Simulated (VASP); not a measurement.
Method: LDA (Ceperley-Alder, Perdew-Zunger), VASP's LDA PAW potentials (set 64) (plane waves; VASP).

VASP input:

### POSCAR
```
GeS
10.8939480
  1.0000000000   0.0000000000   0.0000000000
  0.0000000000   0.3342197888   0.0000000000
  0.0000000000   0.0000000000   0.4195561609
Ge S
4 4
Direct
  0.8722500000   0.2500000000   0.3668900000
  0.1277500000   0.7500000000   0.6331100000
  0.6277500000   0.7500000000   0.8668900000
  0.3722500000   0.2500000000   0.1331100000
  0.6548300000   0.2500000000   0.5147900000
  0.3451700000   0.7500000000   0.4852100000
  0.8451700000   0.7500000000   0.0147900000
  0.1548300000   0.2500000000   0.9852100000
```

### KPOINTS
```
Automatic mesh
0
Gamma
3 7 5
0 0 0
```

### INCAR
```
SYSTEM  =  GeS
PREC  =  Accurate; ENCUT  =  300; LREAL  =  F
LASPH  =  T
EDIFF  =  1E-6; NELM  =  100; ALGO  =  Normal
LMAXMIX  =  4
ISMEAR  =  0; SIGMA  =  0.01
ISIF  =  2
LWAVE  =  F; LCHARG  =  F
```

POTCAR, in this order: Ge_d S (LDA.64 set). Program: vasp_std.

The resulting files:

**OUTCAR**
```
 ion  position               nearest neighbor table
   1  0.872  0.250  0.367-   7 2.45   7 2.45   5 2.46
   2  0.128  0.750  0.633-   8 2.45   8 2.45   6 2.46
   3  0.628  0.750  0.867-   5 2.45   5 2.45   7 2.46
   4  0.372  0.250  0.133-   6 2.45   6 2.45   8 2.46
   5  0.655  0.250  0.515-   3 2.45   3 2.45   1 2.46
   6  0.345  0.750  0.485-   4 2.45   4 2.45   2 2.46
   7  0.845  0.750  0.015-   1 2.45   1 2.45   3 2.46
   8  0.155  0.250  0.985-   2 2.45   2 2.45   4 2.46
  LATTYP: Found a simple orthorhombic cell.
 ALAT       =     3.6409730000
 B/A-ratio  =     1.2553300999
 C/A-ratio  =     2.9920430610
 Subroutine PRICEL returns:
 Original cell was already a primitive cell.
 Subroutine GETGRP returns: Found  8 space group operations
The static configuration has the point symmetry S_2 .
 The point group associated with its full space group is D_2h.
The dynamic configuration has the point symmetry S_2 .
 Subroutine INISYM returns: Found  8 space group operations
 Subroutine IBZKPT returns following result:
 Found     24 irreducible k-points:

 Following reciprocal coordinates:
            Coordinates               Weight
  0.000000  0.000000  0.000000      1.000000
  0.333333  0.000000  0.000000      2.000000
  0.000000  0.142857  0.000000      2.000000
  0.333333  0.142857  0.000000      4.000000
  0.000000  0.285714  0.000000      2.000000
  0.333333  0.285714  0.000000      4.000000
  0.000000  0.428571  0.000000      2.000000
  0.333333  0.428571  0.000000      4.000000
  0.000000  0.000000  0.200000      2.000000
  0.333333  0.000000  0.200000      4.000000
  0.000000  0.142857  0.200000      4.000000
  0.333333  0.142857  0.200000      8.000000
  0.000000  0.285714  0.200000      4.000000
  0.333333  0.285714  0.200000      8.000000
  0.000000  0.428571  0.200000      4.000000
...
```

File OSZICAR:
```
       N       E                     dE             d eps       ncg     rms          rms(c)
DAV:   1     0.732429616412E+03    0.73243E+03   -0.28149E+04  2904   0.256E+03
DAV:   2     0.916031622463E+02   -0.64083E+03   -0.61632E+03  2344   0.745E+02
DAV:   3    -0.344498623021E+02   -0.12605E+03   -0.12259E+03  2832   0.187E+02
DAV:   4    -0.420774759720E+02   -0.76276E+01   -0.75742E+01  2712   0.534E+01
DAV:   5    -0.423038032529E+02   -0.22633E+00   -0.22616E+00  2704   0.900E+00    0.121E+01
DAV:   6    -0.414760607824E+02    0.82774E+00   -0.18528E+00  3232   0.665E+00    0.796E+00
DAV:   7    -0.414234669138E+02    0.52594E-01   -0.52613E-01  2832   0.248E+00    0.183E+00
DAV:   8    -0.414150288242E+02    0.84381E-02   -0.55083E-02  3160   0.155E+00    0.352E-01
DAV:   9    -0.414145350372E+02    0.49379E-03   -0.65274E-03  2648   0.471E-01    0.150E-01
DAV:  10    -0.414145589751E+02   -0.23938E-04   -0.91118E-04  2960   0.131E-01    0.689E-02
DAV:  11    -0.414145566408E+02    0.23343E-05   -0.10714E-04  3136   0.704E-02    0.340E-02
DAV:  12    -0.414145527056E+02    0.39352E-05   -0.26550E-05  2680   0.242E-02    0.104E-02
DAV:  13    -0.414145529619E+02   -0.25635E-06   -0.42587E-06  2264   0.133E-02
   1 F= -.41414553E+02 E0= -.41414553E+02  d E =-.864183E-51
```

OUTCAR:
```
------------------------ aborting loop because EDIFF is reached ----------------------------------------
  FORCE on cell =-STRESS in cart. coord.  units (eV):
  Direction    XX          YY          ZZ          XY          YZ          ZX
  --------------------------------------------------------------------------------------
  Total       -5.9809399     -6.1554991     -6.1379991      0.0000000      0.0000000      0.0000000
  in kB      -52.8569215    -54.3995991    -54.2449414      0.0000000      0.0000000      0.0000000
  external PRESSURE =     -53.8338207 kB  Pullay stress =       0.0000000 kB
  volume of cell :      181.29
      direct lattice vectors                 reciprocal lattice vectors
    10.893948000  0.000000000  0.000000000     0.091794086  0.000000000  0.000000000
     0.000000000  3.640973000  0.000000000     0.000000000  0.274651858  0.000000000
     0.000000000  0.000000000  4.570623000     0.000000000  0.000000000  0.218788555
  FREE ENERGIE OF THE ION-ELECTRON SYSTEM (eV)
  ---------------------------------------------------
  free  energy   TOTEN  =       -41.4145529619 eV

  energy  without entropy=      -41.4145529619  energy(sigma->0) =      -41.41455296
```
(Selected blocks of OUTCAR.)

At this cut-off the stress carries a Pulay error, which pulls relaxed volumes low.

The structure comes from a computed database's GeS entry, a phase known from measurement. The cell was not relaxed at this level.
